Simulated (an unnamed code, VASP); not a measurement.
# Cross-check of Te2W between VASP and the unnamed code

Wanted: the spread between two codes on one cell, functional and k mesh. The cell is taken from a series of runs on this material, whose earlier steps may have relaxed, scaled, displaced or heated it; both programs get it as it stands.

Method: plane waves, with VASP 6.6.1 beside it; LDA, in the unnamed code.

### Step 1. The structure

The cell holds 3 atoms: 1 W and 2 Te. Its edges and angles: a = 3.483 Å, b = 3.432 Å, c = 30.424 Å, α = 90.0°, β = 90.0°, γ = 120.5°. Vacuum lies along c.

Coordinates:

```
W Te
1.0
     3.48267    0.00000    0.00000
    -1.74134    2.95694    0.00000
     0.00000    0.00000   30.42400
W Te
1 2
Cartesian
  0.0000 0.0000 10.0000
  0.0000 1.9845 11.8402
  1.7413 0.9725 8.1598
```

### Step 2. VASP: zone-centre phonons, LDA

Second derivatives magnify differences that forces hide, and they need a tight electronic threshold.

Lines of VASP's logs that name or quote its potential files are left out.

The input, INCAR:

```
SYSTEM = Te2W
PREC = Accurate
ENCUT = 600
EDIFF = 1E-08
NELM = 120
ISMEAR = 1
SIGMA = 0.2
LREAL = .FALSE.
ALGO = Normal
GGA = PW92
NBANDS = 15
LASPH = .TRUE.
LORBIT = 11
LWAVE = .FALSE.
LCHARG = .FALSE.
ISIF = 2
IBRION = 8
GGA_COMPAT = .FALSE.
NELMDL = -8
KPAR = 2
```

The input, POSCAR:

```
Te2W
1.0
    3.4826735735      0.0000000000      0.0000000000
   -1.7413367867      2.9569448899      0.0000000000
    0.0000000000      0.0000000000     30.4240000000
W Te
1 2
Direct
    0.0000000000      0.0000000000      0.3286878780
    0.3355642840      0.6711285680      0.3891722523
    0.6644357160      0.3288714320      0.2682035037
```

The input, KPOINTS:

```
Automatic mesh
0
Gamma
15 15 1
0 0 0
```

PAW data sets: W and Te (LDA family, release 64).

Run with:

```console
$ mpirun -np 2 vasp_std
```

Numbers of over 12 decimals in the logs are rounded to 6 here.

The program printed:

```text
[banner, memory and clock lines left out]
running    2 mpi-ranks, on    1 nodes
 distrk:  each k-point on    1 cores,    2 groups
 distr:  one band on    1 cores,    1 groups

 POSCAR found type information on POSCAR W Te
 POSCAR found :  2 types and       3 ions
|                                                                             |
|               ----> ADVICE to this user running VASP <----                  |
|                                                                             |
|     You enforced a specific xc type in the INCAR file but a different       |
|     [... a line on the potential file left out ...]
|     I HOPE YOU KNOW WHAT YOU ARE DOING!                                     |
|                                                                             |

 LDA part: xc-table for (Slater(with rela. corr.)+PW92), standard interpolation
 POSCAR, INCAR and KPOINTS ok, starting setup
 FFT: planning ... GRIDC
 FFT: planning ... GRID_SOFT
 FFT: planning ... GRID
 WAVECAR not read
 entering main loop
       N       E                     dE             d eps       ncg     rms          rms(c)
DAV:   1     0.125347023026E+03    0.12535E+03   -0.57204E+03  1920   0.924E+02
DAV:   2    -0.738564514328E+01   -0.13273E+03   -0.12527E+03  3423   0.143E+02
DAV:   3    -0.216752126088E+02   -0.14290E+02   -0.14102E+02  2634   0.582E+01
DAV:   4    -0.220800851541E+02   -0.40487E+00   -0.40333E+00  2509   0.129E+01
DAV:   5    -0.220939815265E+02   -0.13896E-01   -0.13895E-01  3060   0.227E+00
DAV:   6    -0.220941515868E+02   -0.17006E-03   -0.17006E-03  2669   0.213E-01
DAV:   7    -0.220941567618E+02   -0.51749E-05   -0.51751E-05  3126   0.341E-02
DAV:   8    -0.220941568597E+02   -0.97932E-07   -0.97821E-07  2717   0.365E-03    0.198E+01
DAV:   9    -0.215761715508E+02    0.51799E+00   -0.14174E+00  2396   0.671E+00    0.903E+00
DAV:  10    -0.215051391817E+02    0.71032E-01   -0.13263E+00  2424   0.684E+00    0.363E+00
DAV:  11    -0.213707192448E+02    0.13442E+00   -0.29715E-01  2305   0.378E+00    0.945E-01
DAV:  12    -0.213699650385E+02    0.75421E-03   -0.59415E-02  2522   0.139E+00    0.517E-01
DAV:  13    -0.213685167945E+02    0.14482E-02   -0.56075E-03  2480   0.510E-01    0.157E-01
DAV:  14    -0.213686063310E+02   -0.89536E-04   -0.66351E-04  2480   0.166E-01    0.119E-01
[...]
DAV:  23    -0.213696089647E+02   -0.36915E-05   -0.11086E-07  2501   0.116E-03    0.181E-03
DAV:  24    -0.213696116733E+02   -0.27087E-05   -0.35017E-08  2071   0.649E-04    0.639E-04
DAV:  25    -0.213696132550E+02   -0.15816E-05   -0.42458E-08  2209   0.100E-03    0.847E-04
DAV:  26    -0.213696142557E+02   -0.10007E-05   -0.20857E-08  1989   0.663E-04    0.469E-04
DAV:  27    -0.213696145311E+02   -0.27542E-06   -0.25950E-09  1985   0.399E-04    0.283E-04
DAV:  28    -0.213696146446E+02   -0.11351E-06   -0.11482E-09  1730   0.211E-04    0.163E-04
DAV:  29    -0.213696147489E+02   -0.10427E-06   -0.11273E-09  1733   0.170E-04    0.161E-04
DAV:  30    -0.213696147570E+02   -0.81202E-08    0.63351E-10  1891   0.794E-05
   1 F= -.21369615E+02 E0= -.21370640E+02  d E =0.307441E-02
 Linear response reoptimize wavefunctions to high precision
DAV:   1    -0.213696147685E+02   -0.11489E-07    0.74058E-10  1646   0.474E-05
DAV:   2    -0.213696147685E+02   -0.72760E-11    0.84390E-10  1758   0.188E-05
 Linear response DOF=           6
 Linear response progress:
  Degree of freedom:   1/  6
       N       E                     dE             d eps       ncg     rms          rms(c)
RMM:   1    -0.119097869487E+00   -0.11910E+00   -0.97573E-02  3173   0.173E+00
RMM:   2    -0.116966071846E+00    0.21318E-02   -0.25097E-03  2947   0.258E-01    0.104E-01
RMM:   3    -0.116731011986E+00    0.23506E-03   -0.15333E-04  3096   0.674E-02    0.591E-02
RMM:   4    -0.116718179818E+00    0.12832E-04   -0.16382E-04  3019   0.733E-02    0.799E-03
RMM:   5    -0.116739551524E+00   -0.21372E-04   -0.23410E-06  3337   0.102E-02    0.287E-03
RMM:   6    -0.116745374759E+00   -0.58232E-05   -0.19232E-07  3369   0.240E-03    0.917E-04
RMM:   7    -0.116745263116E+00    0.11164E-06   -0.19378E-08  3358   0.886E-04    0.408E-04
RMM:   8    -0.116744125823E+00    0.11373E-05   -0.36071E-09  3476   0.274E-04    0.133E-04
RMM:   9    -0.116743825845E+00    0.29998E-06   -0.55780E-10  3488   0.983E-05    0.395E-05
RMM:  10    -0.116743858869E+00   -0.33024E-07   -0.23219E-10  3536   0.309E-05    0.945E-06
RMM:  11    -0.116743887903E+00   -0.29034E-07   -0.37530E-11  3601   0.103E-05    0.269E-06
RMM:  12    -0.116743895954E+00   -0.80510E-08    0.22849E-10  3295   0.457E-06    0.152E-06
 first order change of Fermi-energy   0.54055E-03
 force on displaced ion       1 direction 1 :  -8.806   0.000   0.000
 Linear response progress:
  Degree of freedom:   2/  6
       N       E                     dE             d eps       ncg     rms          rms(c)
RMM:   1    -0.119266414707E+00   -0.11927E+00   -0.96843E-02  3176   0.173E+00
RMM:   2    -0.117233039008E+00    0.20334E-02   -0.25090E-03  2934   0.256E-01    0.105E-01
RMM:   3    -0.116962629747E+00    0.27041E-03   -0.16563E-04  3080   0.696E-02    0.597E-02
RMM:   4    -0.116924397137E+00    0.38233E-04   -0.18142E-04  3027   0.768E-02    0.824E-03
RMM:   5    -0.116948613220E+00   -0.24216E-04   -0.24728E-06  3332   0.103E-02    0.331E-03
[...]
RMM:  11    -0.116954253164E+00   -0.59697E-07   -0.96377E-10  3423   0.202E-05    0.367E-06
RMM:  12    -0.116954262554E+00   -0.93900E-08   -0.36147E-09  3602   0.622E-06    0.218E-06
 first order change of Fermi-energy   0.20216E-02
 force on displaced ion       1 direction 2 :  -0.000  -9.299  -0.236
 Linear response progress:
  Degree of freedom:   3/  6
       N       E                     dE             d eps       ncg     rms          rms(c)
RMM:   1    -0.163195655315E+00   -0.16320E+00   -0.13350E-01  3527   0.188E+00
RMM:   2    -0.154117983538E+00    0.90777E-02   -0.49721E-03  2975   0.395E-01    0.177E-01
RMM:   3    -0.153722420990E+00    0.39556E-03   -0.46588E-04  3243   0.112E-01    0.980E-02
RMM:   4    -0.153774312164E+00   -0.51891E-04   -0.21428E-04  3157   0.792E-02    0.319E-02
RMM:   5    -0.153856127528E+00   -0.81815E-04   -0.32147E-05  3259   0.282E-02    0.132E-02
RMM:   6    -0.153913979907E+00   -0.57852E-04   -0.21293E-06  3304   0.975E-03    0.363E-03
RMM:   7    -0.153910643823E+00    0.33361E-05   -0.19722E-07  3339   0.285E-03    0.909E-04
RMM:   8    -0.153909944102E+00    0.69972E-06    0.43618E-09  3429   0.746E-04    0.426E-04
RMM:   9    -0.153909437197E+00    0.50690E-06   -0.25049E-08  3373   0.390E-04    0.136E-04
RMM:  10    -0.153909166125E+00    0.27107E-06   -0.10395E-08  3453   0.189E-04    0.431E-05
RMM:  11    -0.153909296930E+00   -0.13081E-06   -0.36362E-09  3519   0.875E-05    0.274E-05
RMM:  12    -0.153909351358E+00   -0.54428E-07   -0.24772E-08  3572   0.112E-04    0.123E-05
RMM:  13    -0.153909334132E+00    0.17226E-07   -0.14816E-08  3614   0.509E-05    0.660E-06
RMM:  14    -0.153909341205E+00   -0.70731E-08    0.56514E-09  3673   0.590E-05    0.289E-06
 first order change of Fermi-energy   0.45718E-03
 force on displaced ion       1 direction 3 :  -0.000  -0.236 -18.611
 Linear response progress:
  Degree of freedom:   4/  6
       N       E                     dE             d eps       ncg     rms          rms(c)
RMM:   1    -0.382616598425E-01   -0.38262E-01    0.17656E-02  8064   0.104E+00
RMM:   2    -0.377895101317E-01    0.47215E-03   -0.14391E-03  5601   0.254E-01    0.704E-02
RMM:   3    -0.377932637874E-01   -0.37537E-05   -0.87178E-05  5623   0.567E-02    0.408E-02
RMM:   4    -0.377974946633E-01   -0.42309E-05   -0.16737E-05  5747   0.223E-02    0.136E-02
RMM:   5    -0.377978221721E-01   -0.32751E-06   -0.18179E-06  6032   0.692E-03    0.252E-03
RMM:   6    -0.377881999575E-01    0.96222E-05   -0.25332E-07  5838   0.329E-03    0.589E-04
RMM:   7    -0.377879391242E-01    0.26083E-06   -0.25384E-08  6223   0.619E-04    0.523E-04
RMM:   8    -0.377877532187E-01    0.18591E-06   -0.15704E-08  6116   0.221E-04    0.221E-04
RMM:   9    -0.377876400954E-01    0.11312E-06   -0.35708E-10  6192   0.777E-05    0.388E-05
RMM:  10    -0.377876059041E-01    0.34191E-07   -0.78189E-09  6396   0.233E-05    0.149E-05
RMM:  11    -0.377875916379E-01    0.14266E-07   -0.10600E-08  6224   0.879E-06    0.381E-06
RMM:  12    -0.377875875177E-01    0.41202E-08   -0.40741E-09  5730   0.436E-06    0.811E-07
 first order change of Fermi-energy  -0.31372E-03
 force on displaced ion       2 direction 1 :  -5.481   0.004  -0.000
 Linear response progress:
  Degree of freedom:   5/  6
       N       E                     dE             d eps       ncg     rms          rms(c)
RMM:   1    -0.377900692324E-01   -0.37790E-01    0.15377E-02  4527   0.103E+00
RMM:   2    -0.372349731561E-01    0.55510E-03   -0.14209E-03  3158   0.251E-01    0.691E-02
RMM:   3    -0.372379305725E-01   -0.29574E-05   -0.80643E-05  3184   0.557E-02    0.400E-02
RMM:   4    -0.372402852274E-01   -0.23547E-05   -0.13741E-05  3266   0.216E-02    0.138E-02
RMM:   5    -0.372408325155E-01   -0.54729E-06   -0.18120E-06  3375   0.823E-03    0.379E-03
RMM:   6    -0.372370576718E-01    0.37748E-05   -0.70639E-07  3325   0.376E-03    0.170E-03
RMM:   7    -0.372315657123E-01    0.54920E-05   -0.10923E-07  3390   0.163E-03    0.473E-04
RMM:   8    -0.372312597906E-01    0.30592E-06    0.13933E-09  3567   0.319E-04    0.354E-04
RMM:   9    -0.372311190197E-01    0.14077E-06    0.40046E-10  3509   0.107E-04    0.510E-05
RMM:  10    -0.372310705622E-01    0.48457E-07    0.15241E-09  3599   0.285E-05    0.134E-05
RMM:  11    -0.372310506318E-01    0.19930E-07   -0.67025E-10  3515   0.111E-05    0.554E-06
RMM:  12    -0.372310405900E-01    0.10042E-07   -0.51018E-09  3441   0.680E-06    0.148E-06
RMM:  13    -0.372310407877E-01   -0.19768E-09   -0.69259E-09  2988   0.423E-06    0.781E-07
 first order change of Fermi-energy  -0.32348E-01
 force on displaced ion       2 direction 2 :  -0.000  -5.653  -0.114
 Linear response progress:
  Degree of freedom:   6/  6
       N       E                     dE             d eps       ncg     rms          rms(c)
RMM:   1    -0.909652845827E-01   -0.90965E-01    0.56259E-02  4591   0.119E+00
RMM:   2    -0.899421141015E-01    0.10232E-02   -0.28958E-03  3105   0.331E-01    0.204E-01
RMM:   3    -0.897712188971E-01    0.17090E-03   -0.73839E-04  3188   0.144E-01    0.178E-01
RMM:   4    -0.897224492134E-01    0.48770E-04   -0.25077E-04  3182   0.700E-02    0.882E-02
RMM:   5    -0.896953983928E-01    0.27051E-04   -0.76546E-05  3218   0.476E-02    0.169E-02
RMM:   6    -0.896909035389E-01    0.44949E-05   -0.33684E-06  3440   0.107E-02    0.811E-03
RMM:   7    -0.896869885519E-01    0.39150E-05   -0.15873E-06  3282   0.631E-03    0.297E-03
RMM:   8    -0.896880761841E-01   -0.10876E-05   -0.95543E-08  3427   0.140E-03    0.182E-03
RMM:   9    -0.896897975010E-01   -0.17213E-05   -0.35626E-08  3371   0.947E-04    0.718E-04
RMM:  10    -0.896914369186E-01   -0.16394E-05   -0.34155E-08  3378   0.412E-04    0.244E-04
RMM:  11    -0.896929846532E-01   -0.15477E-05   -0.11461E-07  3341   0.336E-04    0.933E-05
RMM:  12    -0.896941478889E-01   -0.11632E-05   -0.19766E-07  3522   0.280E-04    0.775E-05
RMM:  13    -0.896951082179E-01   -0.96033E-06   -0.13861E-07  3566   0.271E-04    0.513E-05
RMM:  14    -0.896951458019E-01   -0.37584E-07   -0.87866E-08  3704   0.167E-04    0.550E-05
RMM:  15    -0.896951876095E-01   -0.41808E-07    0.11486E-08  3603   0.549E-05    0.241E-05
RMM:  16    -0.896952325084E-01   -0.44899E-07   -0.16246E-08  3599   0.548E-05    0.131E-05
RMM:  17    -0.896952402836E-01   -0.77751E-08   -0.11003E-08  3586   0.218E-05    0.390E-06
 first order change of Fermi-energy  -0.23864E+00
 force on displaced ion       2 direction 3 :  -0.000  -0.117 -11.447
 Linear response finished
```

Parts of OUTCAR (step 2):

```text
ion  position               nearest neighbor table
   1  0.000  0.000  0.329-   3 2.71   2 2.71   3 2.71   2 2.71   3 2.71   2 2.71
   2  0.336  0.671  0.389-   1 2.71   1 2.71   1 2.71
   3  0.664  0.329  0.268-   1 2.71   1 2.71   1 2.71

  LATTYP: Found a base centered orthorhombic cell.
 ALAT       =     3.4826735735
 B/A-ratio  =     1.6980890270
 C/A-ratio  =     8.7358172846

 Subroutine GETGRP returns: Found  4 space group operations
 (whereof  2 operations were pure point group operations)

The static configuration has the point symmetry C_1h.
 The point group associated with its full space group is C_2h.

 Found     64 irreducible k-points:

   k-points           NKPTS =     64   k-points in BZ     NKDIM =     64   number of bands    NBANDS=     15

   dimension x,y,z NGX =    28 NGY =   28 NGZ =  250
   dimension x,y,z NGXF=    56 NGYF=   56 NGZF=  500

   ENCUT  =  600.0 eV  44.10 Ry    6.64 a.u.   6.96  6.85 60.76*2*pi/ulx,y,z

   NELECT =      18.0000    total number of electrons

 k-points in reciprocal lattice and weights: Automatic mesh
   0.00000000  0.00000000  0.00000000       0.004
   0.06666667 -0.00000000  0.00000000       0.018
   0.13333333  0.00000000  0.00000000       0.018
   0.20000000 -0.00000000  0.00000000       0.018
   0.26666667  0.00000000  0.00000000       0.018
   0.33333333  0.00000000  0.00000000       0.018
   0.40000000 -0.00000000  0.00000000       0.018
   0.46666667 -0.00000000  0.00000000       0.018
   0.00000000  0.06666667  0.00000000       0.009
[...]
0.00000000  0.46666667  0.00000000       0.009
   0.06666667  0.46666667  0.00000000       0.009

 average (electrostatic) potential at core
       1 -47.9004       2 -97.0727       3 -97.0727

  Total       -1.3390789     -0.0415968     -0.0855820     -0.0000000     -0.0051715     -0.0000000
  in kB       -6.8476952     -0.2127148     -0.4376436     -0.0000000     -0.0264457     -0.0000000
  external PRESSURE =      -2.4993512 kB  Pullay stress =       0.0000000 kB

  energy-cutoff  :      600.00
  volume of cell :      313.31
      direct lattice vectors                 reciprocal lattice vectors
     3.482673574  0.000000000  0.000000000     0.287135725  0.169093446  0.000000000
    -1.741336787  2.956944890  0.000000000     0.000000000  0.338186891  0.000000000
     0.000000000  0.000000000 30.424000000     0.000000000  0.000000000  0.032868788

 POSITION                                       TOTAL-FORCE (eV/Angst)
 -----------------------------------------------------------------------------------
      0.00000      0.00000     10.00000         0.000000      0.000000      0.000000
      0.00000      1.98449     11.84018        -0.000000     -0.001576     -0.021723
      1.74134      0.97245      8.15982         0.000000      0.001576      0.021723
 -----------------------------------------------------------------------------------
    total drift:                                0.000000      0.000000     -0.000003

 Eigenvectors and eigenvalues of the dynamical matrix
 ----------------------------------------------------

   1 f  =    6.525701 THz    41.002189 2PiTHz  217.673959 cm-1    26.988119 meV
             X         Y         Z           dx          dy          dz
      0.000000  0.000000 10.000000    -0.000000   -0.019067   -0.762105
      0.000000  1.984490 11.840177     0.000000    0.011238    0.457482
      1.741337  0.972455  8.159823     0.000000    0.011238    0.457482

   2 f  =    5.101262 THz    32.052173 2PiTHz  170.159778 cm-1    21.097114 meV
             X         Y         Z           dx          dy          dz
      0.000000  0.000000 10.000000    -0.000000    0.000000    0.000000
      0.000000  1.984490 11.840177     0.000000    0.012141    0.707003
      1.741337  0.972455  8.159823    -0.000000   -0.012141   -0.707003

   3 f  =    4.609917 THz    28.964963 2PiTHz  153.770283 cm-1    19.065077 meV
             X         Y         Z           dx          dy          dz
      0.000000  0.000000 10.000000     0.000000    0.762223   -0.018858
      0.000000  1.984490 11.840177    -0.000000   -0.457384    0.011411
      1.741337  0.972455  8.159823    -0.000000   -0.457384    0.011411

   4 f  =    4.487401 THz    28.195174 2PiTHz  149.683598 cm-1    18.558393 meV
             X         Y         Z           dx          dy          dz
      0.000000  0.000000 10.000000     0.762457   -0.000000    0.000000
      0.000000  1.984490 11.840177    -0.457525    0.000000   -0.000000
      1.741337  0.972455  8.159823    -0.457525    0.000000   -0.000000

   5 f  =    3.570657 THz    22.435098 2PiTHz  119.104288 cm-1    14.767043 meV
             X         Y         Z           dx          dy          dz
      0.000000  0.000000 10.000000     0.000000   -0.000000   -0.000000
      0.000000  1.984490 11.840177     0.000000    0.707003   -0.012141
      1.741337  0.972455  8.159823    -0.000000   -0.707003    0.012141

   6 f  =    3.544877 THz    22.273117 2PiTHz  118.244356 cm-1    14.660425 meV
             X         Y         Z           dx          dy          dz
      0.000000  0.000000 10.000000     0.000000    0.000000    0.000000
      0.000000  1.984490 11.840177    -0.707107    0.000000   -0.000000
      1.741337  0.972455  8.159823     0.707107   -0.000000    0.000000

   7 f/i=    0.000392 THz     0.002462 2PiTHz    0.013068 cm-1     0.001620 meV
             X         Y         Z           dx          dy          dz
      0.000000  0.000000 10.000000     0.647039    0.000000    0.000000
      0.000000  1.984490 11.840177     0.539139    0.000000    0.000000
      1.741337  0.972455  8.159823     0.539139    0.000000    0.000000

   8 f/i=    0.000580 THz     0.003642 2PiTHz    0.019333 cm-1     0.002397 meV
             X         Y         Z           dx          dy          dz
      0.000000  0.000000 10.000000     0.000000   -0.220372   -0.608403
      0.000000  1.984490 11.840177     0.000000   -0.183726   -0.506839
      1.741337  0.972455  8.159823     0.000000   -0.183726   -0.506839

   9 f/i=    0.001582 THz     0.009941 2PiTHz    0.052776 cm-1     0.006543 meV
             X         Y         Z           dx          dy          dz
      0.000000  0.000000 10.000000     0.000000    0.608349   -0.220648
      0.000000  1.984490 11.840177     0.000000    0.506871   -0.183560
      1.741337  0.972455  8.159823     0.000000    0.506871   -0.183560

 ELASTIC MODULI CONTR FROM IONIC RELAXATION (kBar)
 Direction    XX          YY          ZZ          XY          YZ          ZX
 --------------------------------------------------------------------------------
 XX        -134.6533    -76.0152   -224.5893     -0.0000     74.8895      0.0000
 YY         -76.0152   -129.7393   -218.4325     -0.0000    -80.5628     -0.0000
 ZZ        -224.5893   -218.4325   -471.3274     -0.0000     -4.7492     -0.0000
 XY          -0.0000     -0.0000     -0.0000    -26.5787     -0.0000     71.2997
 YZ          74.8895    -80.5628     -4.7492     -0.0000   -215.4409     -0.0000
 ZX           0.0000     -0.0000     -0.0000     71.2997     -0.0000   -191.2679
 --------------------------------------------------------------------------------
```

This run has no spin polarisation, so a moment on W, if there is one, isn't seen. The data set W keeps the semicore shell frozen, which is cheaper and a little less accurate.

(Part 1 of 2 ends here.)

[Lines on the potential files, build, host, timing and source positions are cut from VASP's logs without a mark.]

[Logs are printed without paths, hosts, clocks, repeated set-up lines and the standing remarks that a program may print on its own settings, such as how far it seeks lower states.]

[Hosts, paths, dates, database ids (printed as entryN), source tags and the programs' standing remarks are cut or masked in the printed files.]

[VASP runs that did not converge can be left out without a line of their own.]
